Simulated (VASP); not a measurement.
# BaBr (Fm-3m) in VASP: relaxation of cell and atoms with r2SCAN

Aim: the relaxation of cell and atoms of BaBr with r2SCAN.

Everything below comes from runs of VASP 6.6.1. Logs are shortened: lines on timing, memory, paths and dates and some standing lists are left out, and cuts for length are marked.

### 1 The cell of the first run

Symmetry: Fm-3m, No. 225, cubic system. Conventional cell: a = 6.558 Å, b = 6.558 Å, c = 6.558 Å, α = 90.00°, β = 90.00°, γ = 90.00°. Within 4.3 Å of Ba (site symmetry m-3m) lie 6 Br at 3.28 Å. Br (site symmetry m-3m) has 6 Ba at 3.28 Å within 4.3 Å.

### 2 Relaxation of cell and atoms, r2SCAN

POSCAR reads:

```
BaBr
1.0
    0.0000000000      3.2790380000      3.2790380000
    3.2790380000      0.0000000000      3.2790380000
    3.2790380000      3.2790380000      0.0000000000
Ba Br
1 1
Direct
    0.0000000000      0.0000000000      0.0000000000
    0.5000000000      0.5000000000      0.5000000000
```

INCAR.step1 reads:

```
SYSTEM = BaBr
PREC = Accurate
ENCUT = 550
ISMEAR = -1
SIGMA = 0.1
LREAL = .FALSE.
LASPH = .TRUE.
NELM = 120
GGA = PE
ALGO = Normal
EDIFF = 1E-5
LWAVE = .TRUE.
LCHARG = .FALSE.
GGA_COMPAT = .FALSE.
IBRION = 2
ISIF = 3
EDIFFG = -0.005
NELMIN = 4
NSW = 100
```

INCAR.step2 reads:

```
SYSTEM = BaBr
PREC = Accurate
ENCUT = 550
EDIFF = 1E-7
ISMEAR = -1
SIGMA = 0.1
LREAL = .FALSE.
LASPH = .TRUE.
NELM = 120
ALGO = Normal
ISIF = 3
LWAVE = .FALSE.
LCHARG = .FALSE.
METAGGA = R2SCAN
LMIXTAU = .TRUE.
IBRION = 2
NSW = 60
EDIFFG = -0.01
ISTART = 1
GGA_COMPAT = .FALSE.
NELMIN = 4
```

KPOINTS reads:

```
regular mesh
0
G
  5 5 5
  0 0 0
```

Potentials or basis: VASP PAW PBE potentials, release 64 (Ba_sv, Br).

Command:

```sh
cat potpaw_PBE.64/Ba_sv/POTCAR potpaw_PBE.64/Br/POTCAR > POTCAR
cp INCAR.step1 INCAR
mpirun -np 1 vasp_std > vasp.out
cp INCAR.step2 INCAR
mpirun -np 1 vasp_std > vasp.out
```

OUTCAR:

```text
SYSTEM = BaBr
   PREC = Accurate
   ENCUT = 550
   EDIFF = 1E-7
   ISMEAR = -1
   LREAL = .FALSE.
   LASPH = .TRUE.
   NELM = 120
   ISIF = 3
   METAGGA = R2SCAN
   IBRION = 2
   NSW = 60
   EDIFFG = -0.01
   ISTART = 1
   NELMIN = 4

 ion  position               nearest neighbor table
   1  0.000  0.000  0.000-   2 3.28   2 3.28   2 3.28   2 3.28   2 3.28   2 3.28
   2  0.500  0.500  0.500-   1 3.28   1 3.28   1 3.28   1 3.28   1 3.28   1 3.28

  LATTYP: Found a face centered cubic cell.
 ALAT       =     6.5580760000

  Lattice vectors:

 A1 = (   0.0000000000,   3.2790380000,   3.2790380000)
 A2 = (   3.2790380000,   0.0000000000,   3.2790380000)
 A3 = (   3.2790380000,   3.2790380000,   0.0000000000)

Analysis of symmetry for initial positions (statically):
=====================================================================
 Subroutine PRICEL returns:
 Original cell was already a primitive cell.

 Routine SETGRP: Setting up the symmetry group for a
 face centered cubic supercell.

 Subroutine GETGRP returns: Found 48 space group operations
 (whereof 48 operations were pure point group operations)
 out of a pool of 48 trial point group operations.

The static configuration has the point symmetry O_h .

Analysis of symmetry for dynamics (positions and initial velocities):
=====================================================================
 Subroutine PRICEL returns:
 Original cell was already a primitive cell.

 Routine SETGRP: Setting up the symmetry group for a
 face centered cubic supercell.

 Subroutine GETGRP returns: Found 48 space group operations
 (whereof 48 operations were pure point group operations)
 out of a pool of 48 trial point group operations.

The dynamic configuration has the point symmetry O_h .

 Subroutine INISYM returns: Found 48 space group operations
 (whereof 48 operations are pure point group operations),
 and found     1 'primitive' translations

----------------------------------------------------------------------------------------

                                     Primitive cell

  volume of cell :      70.5130

  direct lattice vectors                    reciprocal lattice vectors
     0.000000000  3.279038000  3.279038000    -0.152483747  0.152483747  0.152483747
     3.279038000  0.000000000  3.279038000     0.152483747 -0.152483747  0.152483747
     3.279038000  3.279038000  0.000000000     0.152483747  0.152483747 -0.152483747

  length of vectors
     4.637260011  4.637260011  4.637260011     0.264109597  0.264109597  0.264109597

  position of ions in fractional coordinates (direct lattice)
     0.000000000  0.000000000  0.000000000
     0.500000000  0.500000000  0.500000000

  ion indices of the primitive-cell ions
   primitive index   ion index
                 1           1
                 2           2

----------------------------------------------------------------------------------------

 KPOINTS: regular mesh

Automatic generation of k-mesh.
 Grid dimensions read from file:
 generate k-points for:    5    5    5

 Generating k-lattice:

  Cartesian coordinates                     Fractional coordinates (reciprocal lattice)
    -0.030496749  0.030496749  0.030496749     0.200000000  0.000000000  0.000000000
     0.030496749 -0.030496749  0.030496749     0.000000000  0.200000000  0.000000000
     0.030496749  0.030496749 -0.030496749     0.000000000  0.000000000  0.200000000

  Length of vectors
     0.052821919  0.052821919  0.052821919

  Shift w.r.t. Gamma in fractional coordinates (k-lattice)
     0.000000000  0.000000000  0.000000000

 Subroutine IBZKPT returns following result:
 ===========================================

 Found     10 irreducible k-points:

 Following reciprocal coordinates:
            Coordinates               Weight
  0.000000  0.000000  0.000000      1.000000
  0.200000  0.000000  0.000000      8.000000
  0.400000  0.000000  0.000000      8.000000
  0.200000  0.200000  0.000000      6.000000
  0.400000  0.200000  0.000000     24.000000
 -0.400000  0.200000  0.000000     24.000000
 -0.200000  0.200000  0.000000     12.000000
  0.400000  0.400000  0.000000      6.000000
 -0.400000  0.400000  0.000000     12.000000
 -0.400000  0.400000  0.200000     24.000000
   k-points           NKPTS =     10   k-points in BZ     NKDIM =     10   number of bands    NBANDS=     12
   number of dos      NEDOS =    301   number of ions     NIONS =      2
   total plane-waves  NPLWV =  46656
   dimension x,y,z NGX =    36 NGY =   36 NGZ =   36
   dimension x,y,z NGXF=    72 NGYF=   72 NGZF=   72
   ions per type =               1   1
   NGX,Y,Z   is equivalent  to a cutoff of  12.91, 12.91, 12.91 a.u.
   NGXF,Y,Z  is equivalent  to a cutoff of  25.81, 25.81, 25.81 a.u.
 SYSTEM =  BaBr
   PREC   = accura    normal or accurate (medium, high low for compatibility)
   ISTART =      1    job   : 0-new  1-cont  2-samecut
   ICHARG =      0    charge: 1-file 2-atom 10-const
   ISPIN  =      1    spin polarized calculation?
   LNONCOLLINEAR =      F non collinear calculations
   LSORBIT =      F    spin-orbit coupling
   LASPH  =      T    aspherical Exc in radial PAW
   ENCUT  =  550.0 eV  40.42 Ry    6.36 a.u.   8.87  8.87  8.87*2*pi/ulx,y,z
   NELM   =    120;   NELMIN=  4; NELMDL=  0     # of ELM steps
   EDIFF  = 0.1E-06   stopping-criterion for ELM
   LREAL  =      F    real-space projection
   EDIFFG = -.1E-01   stopping-criterion for IOM
   NSW    =     60    number of steps for IOM
   IBRION =      2    ionic relax: 0-MD 1-quasi-New 2-CG
   NFREE  =      1    steps in history (QN), initial steepest desc. (CG)
   ISIF   =      3    stress and relaxation
   ISYM   =      2    0-nonsym 1-usesym 2-fastsym
   POTIM  = 0.5000    time-step for ionic-motion
   TEBEG  =    0.0;   TEEND  =   0.0 temperature during run
   PSTRESS=    0.0 pullay stress
   NELECT =      17.0000    total number of electrons
   NUPDOWN=      -1.0000    fix difference up-down
   EMIN   =  10.00;   EMAX   =-10.00  energy-range for DOS
   EFERMI =   0.00;   METHOD = LEGACY
   ISMEAR =    -1;   SIGMA  =   0.10  broadening in eV -4-tet -1-fermi 0-gaus
   EFERMI_NEDOS =   21; number of points for ismear=-14 and -15
   IALGO  =     38    algorithm
   IMIX   =      4    mixing-type and parameters
     AMIX     =   0.40;   BMIX     =  1.00
     AMIX_MAG =   1.60;   BMIX_MAG =  1.00
  volume/ion in A,a.u.               =      35.26       237.92
  Fermi-wavevector in a.u.,A,eV,Ry     =   1.018907  1.925456 14.125190  1.038172
  Thomas-Fermi vector in A             =   2.152391
   LORBIT       =      0    0 simple, 1 ext, 2 COOP (PROOUT), +10 PAW based schemes
   METAGGA = R2SCAN    functional components
   LHFCALC =     F    Hartree Fock is set to
   AEXX    =    0.0000 exact exchange contribution
   IVDW    =     0    specifies the selected vdW correction
   LEPSILON=     F    determine dielectric tensor
   LRPA    =     F    only Hartree local field effects (RPA)
 conjugate gradient relaxation of ions
 non-spin polarized calculation
  energy-cutoff  :      550.00
  volume of cell :       70.51
 maximum number of plane-waves:      2085
   NGX = 17   NGY = 17   NGZ = 17

--------------------------------------- Ionic step        1  -------------------------------------------

 number of electron      16.9999998 magnetization

 Free energy of the ion-electron system (eV)
  ---------------------------------------------------
  ext. energy  EPLUGINS =         0.00000000
  ---------------------------------------------------
  free energy    TOTEN  =       -43.24081861 eV

  energy without entropy =      -43.19965762  energy(sigma->0) =      -43.22023812

------------------------ aborting loop because EDIFF is reached ----------------------------------------

  FORCE on cell =-STRESS in cart. coord.  units (eV):
  Direction    XX          YY          ZZ          XY          YZ          ZX
  --------------------------------------------------------------------------------------
  -------------------------------------------------------------------------------------
  Total        0.3762926      0.3762926      0.3762926     -0.0000000      0.0000000     -0.0000000
  in kB        8.5500169      8.5500169      8.5500169     -0.0000000      0.0000000     -0.0000000
  external PRESSURE =       8.5500169 kB  Pullay stress =       0.0000000 kB

 VOLUME and BASIS-vectors are now :
 -----------------------------------------------------------------------------
  energy-cutoff  :      550.00
  volume of cell :       70.51
      direct lattice vectors                 reciprocal lattice vectors
     0.000000000  3.279038000  3.279038000    -0.152483747  0.152483747  0.152483747
     3.279038000  0.000000000  3.279038000     0.152483747 -0.152483747  0.152483747
     3.279038000  3.279038000  0.000000000     0.152483747  0.152483747 -0.152483747

 POSITION                                       TOTAL-FORCE (eV/Angst)
 -----------------------------------------------------------------------------------
      0.00000      0.00000      0.00000        -0.000000      0.000000     -0.000000
      3.27904      3.27904      3.27904         0.000000     -0.000000      0.000000
 -----------------------------------------------------------------------------------
    total drift:                                0.000000      0.000000      0.000000

  FREE ENERGIE OF THE ION-ELECTRON SYSTEM (eV)
  ---------------------------------------------------
  free  energy   TOTEN  =       -43.2408186121 eV
[... 17 lines left out ...]
 VOLUME and BASIS-vectors are now :
 -----------------------------------------------------------------------------
  energy-cutoff  :      550.00
  volume of cell :       72.45
      direct lattice vectors                 reciprocal lattice vectors
    -0.000000000  3.308800772  3.308800772    -0.151112150  0.151112150  0.151112150
     3.308800772 -0.000000000  3.308800772     0.151112150 -0.151112150  0.151112150
     3.308800772  3.308800772 -0.000000000     0.151112150  0.151112150 -0.151112150

 POSITION                                       TOTAL-FORCE (eV/Angst)
 -----------------------------------------------------------------------------------
      3.30880      3.30880      6.61760         0.000000      0.000000      0.000000
      3.30880      3.30880      3.30880         0.000000     -0.000000     -0.000000
 -----------------------------------------------------------------------------------
    total drift:                                0.000000      0.000000      0.000000

  FREE ENERGIE OF THE ION-ELECTRON SYSTEM (eV)
  ---------------------------------------------------
  free  energy   TOTEN  =       -43.2461983130 eV

  energy  without entropy=      -43.1999371180  energy(sigma->0) =      -43.22306772

--------------------------------------- Ionic step        3  -------------------------------------------

 number of electron      16.9999998 magnetization

 Free energy of the ion-electron system (eV)
  ---------------------------------------------------
  ext. energy  EPLUGINS =         0.00000000
  ---------------------------------------------------
  free energy    TOTEN  =       -43.24624713 eV

  energy without entropy =      -43.19930530  energy(sigma->0) =      -43.22277622

 E-fermi :   4.6058     XC(G=0):  -8.9356

 val. band max:        4.5974618505   @ k =  -0.4000   0.4000   0.2000
 cond. band min:       4.7664952250   @ k =   0.2000   0.2000   0.0000
 fundamental gap:      0.1690333745
 Fermi energy:         4.6058407144

 k-point     1 :       0.0000    0.0000    0.0000
  band No.  band energies     occupation
      1     -25.9212      2.00000
      2     -13.9753      2.00000
      3     -10.6518      2.00000
      4     -10.6518      2.00000
      5     -10.6518      2.00000
      6      -1.2753      2.00000
      7      -1.2753      2.00000
      8      -1.2753      2.00000
      9       3.8263      1.99918
     10       5.0132      0.03346
     11       5.0132      0.03346
     12       5.0132      0.03346

 k-point     2 :       0.2000    0.0000    0.0000
  band No.  band energies     occupation
      1     -25.9097      2.00000
      2     -14.0611      2.00000
      3     -10.6571      2.00000
      4     -10.6571      2.00000
      5     -10.5785      2.00000
      6      -1.7821      2.00000
      7      -1.5299      2.00000
      8      -1.5299      2.00000
      9       4.8196      0.21100
     10       5.0638      0.02032
     11       5.5373      0.00018
     12       5.5373      0.00018
[... 131 lines left out ...]
 VOLUME and BASIS-vectors are now :
 -----------------------------------------------------------------------------
  energy-cutoff  :      550.00
  volume of cell :       72.68
      direct lattice vectors                 reciprocal lattice vectors
    -0.000000000  3.312221309  3.312221309    -0.150956097  0.150956097  0.150956097
     3.312221309 -0.000000000  3.312221309     0.150956097 -0.150956097  0.150956097
     3.312221309  3.312221309 -0.000000000     0.150956097  0.150956097 -0.150956097

 POSITION                                       TOTAL-FORCE (eV/Angst)
 -----------------------------------------------------------------------------------
      0.00000      0.00000     -0.00000         0.000000      0.000000     -0.000000
      3.31222      3.31222      3.31222        -0.000000     -0.000000      0.000000
 -----------------------------------------------------------------------------------
    total drift:                                0.000000      0.000000      0.000000

  FREE ENERGIE OF THE ION-ELECTRON SYSTEM (eV)
  ---------------------------------------------------
  free  energy   TOTEN  =       -43.2462471346 eV

  energy  without entropy=      -43.1993052957  energy(sigma->0) =      -43.22277622

 reached required accuracy - stopping structural energy minimisation
```

Wall time 4.1 min (1 thread of Intel Xeon 8481C, shared host); peak memory 0.24 GiB.

Results:

```
Free energy                           : -43.2462 eV
Relaxed volume                        : 36.34 Å³/atom
Relaxed cell                          : a = 4.684 Å, b = 4.684 Å, c = 4.684 Å, α = 60.00°, β = 60.00°, γ = 60.00°
Space group after relaxing (to 0.1 Å) : Fm-3m (No. 225)
Energy gained by relaxing             : 2.7 meV/atom
Ionic steps                           : 3
Pressure after relaxing               : 0.0 GPa
Band gap on the k mesh                : zero (an odd number of electrons rules out a gap without spin polarisation)
```

The path:
```csv
step,energy change (eV),largest force (eV/Å),pressure (GPa),volume (Å³)
1,0.0000,0.0000,0.86,70.51
2,-0.0054,0.0000,0.07,72.45
3,-0.0054,0.0000,0.00,72.68
```

Final structure:
```
CELL_PARAMETERS angstrom
0.00000 3.31222 3.31222
3.31222 0.00000 3.31222
3.31222 3.31222 0.00000
ATOMIC_POSITIONS crystal
Ba 0.00000 0.00000 0.00000
Br 0.50000 0.50000 0.50000
```

Caveat: the highest band is partly filled, so the run has too few bands; the PAW data sets were made with another functional, which shifts forces and pressure a little; spin-orbit coupling is left out, which moves the levels of the heavy elements; an odd number of electrons without spin polarisation forces a metal; a magnetic or distorted state may lie lower.

The gap in the log of VASP goes by the Fermi energy; the results here count the filled bands.